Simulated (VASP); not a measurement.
These are PBEsol GGA, VASP's PBE PAW potentials (set 64) (plane waves; VASP 6.6.1) values and carry that method's errors.

A VASP calculation is set up with these files.

**POSCAR**
```
InSb
1
   -0.0000000000     3.2616690654     3.2616690654
    3.2616690654     0.0000000000     3.2616690654
    3.2616690654     3.2616690654    -0.0000000000
In Sb
1 1
Direct
  0.0000000000   0.0000000000   0.0000000000
  0.2500000000   0.2500000000   0.2500000000
```

**INCAR**
```
# general
SYSTEM  = InSb
PREC    = Accurate
ENCUT   = 520   # plane-wave cut-off (eV)
LREAL   = .False.   # projection in real space or not
LASPH   = .True.   # aspherical one-centre terms

# electronic loop
EDIFF   = 1E-6   # SCF stop (eV)
NELM    = 100
ALGO    = Normal
LMAXMIX = 4

# smearing
ISMEAR  = 1   # Methfessel-Paxton
SIGMA   = 0.1   # width (eV)

# functional
GGA     = PS   # PBEsol

# ions
IBRION  = 2   # conjugate gradients
NSW     = 60
ISIF    = 3   # ions, shape and volume
EDIFFG  = -0.01   # ionic stop

# output
LWAVE   = .False.
LCHARG  = .False.
```

KPOINTS:
```
Automatic
0
G
 9 9 9
0 0 0
```

POTCAR, in this order: In_d Sb (PBE.64 set). Program: vasp_std.

What VASP printed:

File OSZICAR:
```
       N       E                     dE             d eps       ncg     rms          rms(c)
DAV:   1     0.112126000724E+03    0.11213E+03   -0.80257E+03   910   0.137E+03
DAV:   2     0.303286612930E-01   -0.11210E+03   -0.10980E+03   940   0.310E+02
DAV:   3    -0.763139067225E+01   -0.76617E+01   -0.76146E+01  1190   0.882E+01
DAV:   4    -0.782843076650E+01   -0.19704E+00   -0.19696E+00  1033   0.170E+01
DAV:   5    -0.783946707423E+01   -0.11036E-01   -0.11036E-01  1373   0.339E+00    0.392E+00
DAV:   6    -0.772104420747E+01    0.11842E+00   -0.20417E-01  1274   0.830E+00    0.223E+00
DAV:   7    -0.769876221073E+01    0.22282E-01   -0.74879E-02  1215   0.325E+00    0.615E-01
DAV:   8    -0.769798057896E+01    0.78163E-03   -0.78795E-03  1222   0.123E+00    0.265E-01
DAV:   9    -0.769835227534E+01   -0.37170E-03   -0.71688E-04  1020   0.286E-01    0.698E-02
DAV:  10    -0.769836267689E+01   -0.10402E-04   -0.36575E-05  1295   0.519E-02    0.364E-02
DAV:  11    -0.769838517555E+01   -0.22499E-04   -0.36567E-05   975   0.532E-02    0.224E-02
DAV:  12    -0.769838562923E+01   -0.45367E-06   -0.93606E-07   777   0.901E-03
   1 F= -.76983856E+01 E0= -.76984231E+01  d E =-.769839E+01
       N       E                     dE             d eps       ncg     rms          rms(c)
DAV:   1    -0.769910003845E+01   -0.71486E-03   -0.17653E-02  1150   0.267E+00    0.162E-01
DAV:   2    -0.769850181794E+01    0.59822E-03   -0.13274E-03  1100   0.832E-01    0.586E-02
DAV:   3    -0.769840577863E+01    0.96039E-04   -0.30176E-04  1205   0.354E-01    0.293E-02
DAV:   4    -0.769840482130E+01    0.95732E-06   -0.98143E-06   935   0.315E-02
   2 F= -.76984048E+01 E0= -.76984405E+01  d E =-.191921E-04
```

File OUTCAR:
```
------------------------ aborting loop because EDIFF is reached ----------------------------------------
  FORCE on cell =-STRESS in cart. coord.  units (eV):
  Direction    XX          YY          ZZ          XY          YZ          ZX
  --------------------------------------------------------------------------------------
  Total        0.0115797      0.0115797      0.0115797      0.0000000      0.0000000      0.0000000
  in kB        0.2678860      0.2678860      0.2678860      0.0000000      0.0000000      0.0000000
  external PRESSURE =       0.2678860 kB  Pullay stress =       0.0000000 kB
  volume of cell :       69.26
      direct lattice vectors                 reciprocal lattice vectors
     0.000000000  3.259440514  3.259440514    -0.153400560  0.153400560  0.153400560
     3.259440514  0.000000000  3.259440514     0.153400560 -0.153400560  0.153400560
     3.259440514  3.259440514 -0.000000000     0.153400560  0.153400560 -0.153400560
  FREE ENERGIE OF THE ION-ELECTRON SYSTEM (eV)
  ---------------------------------------------------
  free  energy   TOTEN  =        -7.6984048213 eV

  energy  without entropy=       -7.6985119341  energy(sigma->0) =       -7.69844053

 reached required accuracy - stopping structural energy minimisation
```
(Selected blocks of OUTCAR.)

### CONTCAR
```
InSb
   1.00000000000000
     0.0000000000000000    3.2594405141714899    3.2594405141714899
     3.2594405141714899    0.0000000000000000    3.2594405141714899
     3.2594405141714899    3.2594405141714899   -0.0000000000000000
  In              Sb
     1     1
Direct
     0.0000000000000000    0.0000000000000000    0.0000000000000000
     0.2500000000000000    0.2500000000000000    0.2500000000000000
```

OUTCAR:
```
 val. band max:        4.7704314745   @ k =   0.0000   0.0000   0.0000

 cond. band min:       5.2285266077   @ k =   0.4444   0.0000   0.0000


 Fermi energy:         4.7747626713

 k-point     1 :       0.0000    0.0000    0.0000
  band No.  band energies     occupation
      1      -9.7291      2.00000
      2      -9.7291      2.00000
      3      -9.7291      2.00000
      4      -9.6476      2.00000
      5      -9.6476      2.00000
      6      -5.8629      2.00000
      7       4.4047      2.00000
      8       4.7704      1.07323
      9       4.7704      1.07323
     10       4.7704      1.07323
     11       7.7030      0.00000
     12       7.7030      0.00000
     13       7.7030      0.00000

 k-point     2 :       0.1111    0.0000    0.0000
  band No.  band energies     occupation
      1      -9.7345      2.00000
      2      -9.7266      2.00000
      3      -9.7266      2.00000
      4      -9.6478      2.00000
      5      -9.6478      2.00000
      6      -5.7532      2.00000
      7       3.0625      2.00000
      8       4.6049      2.03719
      9       4.6049      2.03719
     10       5.5588     -0.00000
     11       7.9332      0.00000
     12       7.9332      0.00000
     13       7.9487      0.00000

 k-point     3 :       0.2222    0.0000    0.0000
  band No.  band energies     occupation
      1      -9.7482      2.00000
      2      -9.7208      2.00000
      3      -9.7208      2.00000
      4      -9.6478      2.00000
      5      -9.6478      2.00000
      6      -5.4404      2.00000
      7       1.5130      2.00000
      8       4.2695      2.00000
      9       4.2695      2.00000
     10       5.5938     -0.00000
     11       8.3489      0.00000
     12       8.3489      0.00000
     13       9.0247      0.00000

 k-point     4 :       0.3333    0.0000    0.0000
  band No.  band energies     occupation
      1      -9.7635      2.00000
      2      -9.7149      2.00000
      3      -9.7149      2.00000
...
```

Unless said otherwise, spin-orbit coupling is left out, though it shifts the bands of the heavy elements here.

The compound is InSb in the zinc blende structure. This run relaxes it. Symmetry was kept, so distortions that lower it aren't found. The start is the result of an earlier pass. The printed band edges don't make a gap: the threefold level at Γ is only partly filled, so PBEsol gives zero gap here, though real InSb is a narrow-gap semiconductor.
